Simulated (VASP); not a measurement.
Consider the following.

```
Cl
1.0
    3.26421    -2.05747     0.00000
    3.26421     2.05747     0.00000
    0.00000     0.00000     8.40240
Cl
4
Cartesian
  3.21504  -1.50588   5.14215
  3.29794   1.56991   3.42062
  3.28631  -0.51161   0.78423
  3.25752   0.44758   7.45780
```

Calculation: revPBE GGA, VASP's PBE PAW potentials (set 64) (plane waves; VASP). Settings: 240 eV cut-off, 6×6×6 Γ-centred mesh shifted by (0.5, 0.5, 0.5), first-order Methfessel-Paxton smearing of 0.20 eV, potentials Cl.

At this cut-off the stress carries a Pulay error, which pulls relaxed volumes low.  Energy and stress use the plane-wave basis of the starting cell.

Task: The ions, cell shape and volume are relaxed. Give the cell that the relaxation ends in.

Result: 
```
Cl
1.0
    3.17895    -2.00444     0.00103
    3.17872     2.00409    -0.00110
   -0.00009    -0.00380     8.31945
Cl
4
Cartesian
  3.17165  -1.51378   5.05071
  3.18158   1.55485   3.26828
  3.18580  -0.49280   0.89032
  3.17614   0.44343   7.42945
```
Space group Cmc2_1 (36), at a tolerance of 0.03 Å. The undisplaced crystal has space group 64; the lower symmetry is a remnant of the displaced start, not a sign of another phase.

Task: How do energy and volume change from the first to the last step?

Result: The energy (σ→0) changes by -16.5 meV/atom and the volume by -6.1 %, in 27 ionic steps.

The structure comes from a computed database's Cl2 entry; how it stands against other phases isn't given here. In the starting cell atoms are displaced from their ideal sites. This run relaxes it. The shrinkage is an artefact of the Pulay stress, to which so soft a molecular crystal yields easily: revPBE has no dispersion term and by itself binds the molecules too weakly, which favours too large a cell. The run is one of a series of settings (EDIFFG = -0.01, ENCUT = 240, IBRION = 2, ISIF = 3, ISMEAR = 1, NSW = 50, SIGMA = 0.2, KPOINTS 6×6×6 Γ-centred mesh shifted by (0.5, 0.5, 0.5) against the base run), some of them coarse on purpose.
